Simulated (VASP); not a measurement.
All values below come from PBE GGA, VASP's PBE PAW potentials (set 64) (plane waves; VASP).

A VASP calculation is set up with these files.

**KPOINTS**
```
Automatic mesh
0
Gamma
6 6 4
0 0 0
```

### POSCAR
```
PbI2
1
    2.3392206348    -4.0516491602     0.0000000000
    2.3392206348     4.0516491602     0.0000000000
    0.0000000000     0.0000000000     7.6708364372
Pb I
1 2
Direct
  0.0000000000   0.0000000000   0.0000000000
  0.3333330000   0.6666670000   0.2424428364
  0.6419856922   0.3580143078   0.7575571636
```

**INCAR**
```
SYSTEM = PbI2
PREC = Accurate
ENCUT = 480
EDIFF = 1E-7
NELM = 100
ALGO = Normal
LREAL = .FALSE.
LASPH = .TRUE.
ISMEAR = 0
SIGMA = 0.05
GGA = PE
LMAXMIX = 4
LWAVE = .FALSE.
LCHARG = .FALSE.
ISIF = 2
```

POTCAR, in this order: Pb_d I (PBE.64 set). Program: vasp_std.

What VASP printed:

**OSZICAR**
```
       N       E                     dE             d eps       ncg     rms          rms(c)
DAV:   1     0.226955932725E+03    0.22696E+03   -0.11107E+04  1692   0.125E+03
DAV:   2     0.100017023564E+02   -0.21695E+03   -0.21211E+03  2122   0.312E+02
DAV:   3    -0.825059105880E+01   -0.18252E+02   -0.18175E+02  2128   0.986E+01
DAV:   4    -0.881873936374E+01   -0.56815E+00   -0.56773E+00  2320   0.237E+01
DAV:   5    -0.882803888046E+01   -0.92995E-02   -0.92988E-02  2098   0.243E+00    0.318E+00
DAV:   6    -0.860048917724E+01    0.22755E+00   -0.57276E-01  2110   0.526E+00    0.216E+00
DAV:   7    -0.859246707257E+01    0.80221E-02   -0.21822E-01  2002   0.241E+00    0.110E+00
DAV:   8    -0.859557256334E+01   -0.31055E-02   -0.27857E-02  1768   0.159E+00    0.228E-01
DAV:   9    -0.859547818352E+01    0.94380E-04   -0.45141E-03  1844   0.547E-01    0.984E-02
DAV:  10    -0.859563469081E+01   -0.15651E-03   -0.53498E-04  1792   0.187E-01    0.333E-02
DAV:  11    -0.859566359281E+01   -0.28902E-04   -0.72246E-05  1930   0.520E-02    0.143E-02
DAV:  12    -0.859566441540E+01   -0.82259E-06   -0.15098E-05  2004   0.229E-02    0.528E-03
DAV:  13    -0.859566460620E+01   -0.19079E-06   -0.13075E-06  1894   0.659E-03    0.322E-03
DAV:  14    -0.859566458508E+01    0.21116E-07   -0.39113E-07  1544   0.400E-03
   1 F= -.85956646E+01 E0= -.85956646E+01  d E =-.194248E-12
```

**OUTCAR**
```
------------------------ aborting loop because EDIFF is reached ----------------------------------------
  FORCE on cell =-STRESS in cart. coord.  units (eV):
  Direction    XX          YY          ZZ          XY          YZ          ZX
  --------------------------------------------------------------------------------------
  Total        0.4537073     -0.3377798      0.1289176      0.0000000      0.7150252      0.0000000
  in kB        4.9993158     -3.7219330      1.4205196      0.0000000      7.8787299      0.0000000
  external PRESSURE =       0.8993008 kB  Pullay stress =       0.0000000 kB
  volume of cell :      145.40
      direct lattice vectors                 reciprocal lattice vectors
     2.339220635 -4.051649160  0.000000000     0.213746404 -0.123406539  0.000000000
     2.339220635  4.051649160  0.000000000     0.213746404  0.123406539  0.000000000
     0.000000000  0.000000000  7.670836437     0.000000000  0.000000000  0.130363880
 POSITION                                       TOTAL-FORCE (eV/Angst)
 -----------------------------------------------------------------------------------
      0.00000      0.00000      0.00000         0.000000      0.084422      0.062722
      2.33922      1.35055      1.85974         0.000000      0.154794     -0.009670
      2.33922     -1.15055      5.81110         0.000000     -0.239216     -0.053052
 -----------------------------------------------------------------------------------
    total drift:                                0.000000     -0.000069      0.000057
  FREE ENERGIE OF THE ION-ELECTRON SYSTEM (eV)
  ---------------------------------------------------
  free  energy   TOTEN  =        -8.5956645851 eV

  energy  without entropy=       -8.5956645851  energy(sigma->0) =       -8.59566459
```
(Selected blocks of OUTCAR.)

Without a dispersion term in the relaxation, distances and binding between the weakly bound layers, chains or molecules are unreliable, and so is what depends on them.

The compound is PbI2 in the 1T layered structure. This cell was strained or had an atom moved on purpose.
